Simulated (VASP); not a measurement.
Consider the following.

```
Pb
1.0
    0.00000     2.23106     2.23106
    2.23106     0.00000     2.23106
    2.23106     2.23106     0.00000
Pb
1
Direct
  0.00000   0.00000   0.00000
```

These are PBEsol GGA, VASP's PBE PAW potentials (set 64) (plane waves; VASP) values and carry that method's errors. Numerical set-up: 500 eV cut-off, 14×14×14 Γ-centred mesh, first-order Methfessel-Paxton smearing of 0.10 eV, potentials Pb_d.

Energy and stress use the plane-wave basis of the starting cell.

Q: The ions, cell shape and volume at an external pressure of 45.0 GPa are relaxed. Give the cell that the relaxation ends in.

A: 
```
Pb
1.0
    0.00000     2.17594     2.17594
    2.17594     0.00000     2.17594
    2.17594     2.17594     0.00000
Pb
1
Direct
  0.00000   0.00000   0.00000
```
Space group Fm-3m (225), at a tolerance of 0.03 Å.

Q: How do energy and volume change from the first to the last step?

A: The energy (σ→0) changes by +370.9 meV/atom and the volume by -7.2 %, in 5 ionic steps.

```json
[
 {"step": "1", "E(σ→0) (eV)": "-3.4523", "max force (eV/Å)": "0.000", "pressure (GPa)": "29.89", "volume (Å³)": "22.21"},
 {"step": "2", "E(σ→0) (eV)": "-0.7934", "max force (eV/Å)": "0.000", "pressure (GPa)": "135.82", "volume (Å³)": "16.13"},
 {"step": "3", "E(σ→0) (eV)": "-3.1211", "max force (eV/Å)": "0.000", "pressure (GPa)": "43.45", "volume (Å³)": "20.75"},
 {"step": "4", "E(σ→0) (eV)": "-3.0916", "max force (eV/Å)": "0.000", "pressure (GPa)": "44.60", "volume (Å³)": "20.64"},
 {"step": "5", "E(σ→0) (eV)": "-3.0814", "max force (eV/Å)": "0.000", "pressure (GPa)": "44.93", "volume (Å³)": "20.60"}
]
```

The compound is Pb in the fcc structure. This run relaxes it under an external pressure of 45 GPa, where real lead is hcp, so the fcc cell isn't the stable phase there. Symmetry was kept, so distortions that lower it aren't found.
